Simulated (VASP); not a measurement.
Level of theory: AM05 GGA, VASP's PBE PAW potentials (set 64) (plane waves; VASP).

VASP ran on this input.

**POSCAR**
```
HfS2
1.0
  1.7996704694  -3.1171204798   0.0000000000
  1.7996704694   3.1171204798   0.0000000000
  0.0000000000   0.0000000000   6.5860922295
Hf S
1 2
Cartesian
  1.7996704694  -3.1171204798   0.0000000000
  1.7996704694   1.0390422380   1.4385846339
  1.7996704694  -1.0390422380   5.1475075956
```

KPOINTS:
```
Automatic mesh
0
Gamma
8 8 4
0 0 0
```

**INCAR**
```
LORBIT=11
EDIFF=1E-7   # SCF stop (eV)
PREC=Accurate
ISMEAR=-5   # tetrahedra, Bloechl
LREAL=.False.   # projection in real space or not
NEDOS=601   # DOS grid
LWAVE=.False.
ENCUT=520
SYSTEM=HfS2
ISIF=2
ALGO=Normal   # blocked Davidson
LASPH=.True.   # aspherical one-centre terms
GGA=AM   # AM05
LEFG=.True.
LMAXMIX=6   # l cut-off of mixed one-centre charges
NELM=100
LCHARG=.True.
```

POTCAR, in this order: Hf_pv S (PBE.64 set). Program: vasp_std.

Output

File OSZICAR:
```
       N       E                     dE             d eps       ncg     rms          rms(c)
DAV:   1     0.102205674871E+03    0.10221E+03   -0.11166E+04  1066   0.129E+03
DAV:   2    -0.185489459848E+02   -0.12075E+03   -0.11934E+03  1344   0.260E+02
DAV:   3    -0.248865083461E+02   -0.63376E+01   -0.63241E+01  1470   0.546E+01
DAV:   4    -0.249740647289E+02   -0.87556E-01   -0.87529E-01  1379   0.733E+00
DAV:   5    -0.249764749824E+02   -0.24103E-02   -0.24100E-02  1513   0.110E+00    0.529E+01
DAV:   6    -0.234714260539E+02    0.15050E+01   -0.47658E+00  1246   0.111E+01    0.382E+01
DAV:   7    -0.234180883796E+02    0.53338E-01   -0.18273E+00  1372   0.848E+00    0.377E+00
DAV:   8    -0.233517205479E+02    0.66368E-01   -0.32066E-01  1260   0.365E+00    0.198E+00
DAV:   9    -0.233499311333E+02    0.17894E-02   -0.33496E-02  1565   0.118E+00    0.861E-01
DAV:  10    -0.233500093819E+02   -0.78249E-04   -0.30569E-03  1400   0.326E-01    0.343E-01
DAV:  11    -0.233502242283E+02   -0.21485E-03   -0.97861E-04  1399   0.187E-01    0.356E-01
DAV:  12    -0.233501779918E+02    0.46237E-04   -0.17040E-04  1428   0.745E-02    0.996E-02
DAV:  13    -0.233501865477E+02   -0.85559E-05   -0.21553E-05  1381   0.325E-02    0.129E-02
DAV:  14    -0.233501907791E+02   -0.42314E-05   -0.52699E-06  1414   0.157E-02    0.796E-03
DAV:  15    -0.233501909613E+02   -0.18219E-06   -0.25858E-07  1428   0.382E-03    0.400E-03
DAV:  16    -0.233501910357E+02   -0.74335E-07   -0.91003E-08  1096   0.206E-03
   1 F= -.23350191E+02 E0= -.23350191E+02  d E =0.000000E+00
```

### OUTCAR
```
------------------------ aborting loop because EDIFF is reached ----------------------------------------
  FORCE on cell =-STRESS in cart. coord.  units (eV):
  Direction    XX          YY          ZZ          XY          YZ          ZX
  --------------------------------------------------------------------------------------
  Total       -0.0658648     -0.0658648      0.0719063      0.0000000      0.0000000     -0.0000000
  in kB       -1.4281042     -1.4281040      1.5590972      0.0000000      0.0000000     -0.0000000
  external PRESSURE =      -0.4323703 kB  Pullay stress =       0.0000000 kB
  volume of cell :       73.89
      direct lattice vectors                 reciprocal lattice vectors
     1.799670469 -3.117120480  0.000000000     0.277828641 -0.160404451  0.000000000
     1.799670469  3.117120480  0.000000000     0.277828641  0.160404451  0.000000000
     0.000000000  0.000000000  6.586092230     0.000000000  0.000000000  0.151835104
  FREE ENERGIE OF THE ION-ELECTRON SYSTEM (eV)
  ---------------------------------------------------
  free  energy   TOTEN  =       -23.3501910357 eV

  energy  without entropy=      -23.3501910357  energy(sigma->0) =      -23.35019104

 total charge

# of ion       s       p       d       tot
------------------------------------------
    1        0.316   6.552   1.479   8.347
    2        1.334   2.419   0.000   3.753
    3        1.334   2.419   0.000   3.753
--------------------------------------------------
tot          2.984  11.391   1.479  15.854

 Electric field gradients after diagonalization (V/A^2)
 (convention: |V_zz| > |V_xx| > |V_yy|)
----------------------------------------------------------------------
 ion       V_xx      V_yy      V_zz     asymmetry (V_yy - V_xx)/ V_zz
----------------------------------------------------------------------
   1      14.736    14.731   -29.468       0.000
   2       2.190     2.189    -4.379       0.000
   3       2.190     2.189    -4.379       0.000
```
(Selected blocks of OUTCAR.)

Without a dispersion term in the relaxation, distances and binding between the weakly bound layers, chains or molecules are unreliable, and so is what depends on them.

The compound is HfS2 in the 1T layered structure. It was relaxed first, which changed the volume by +11 %.
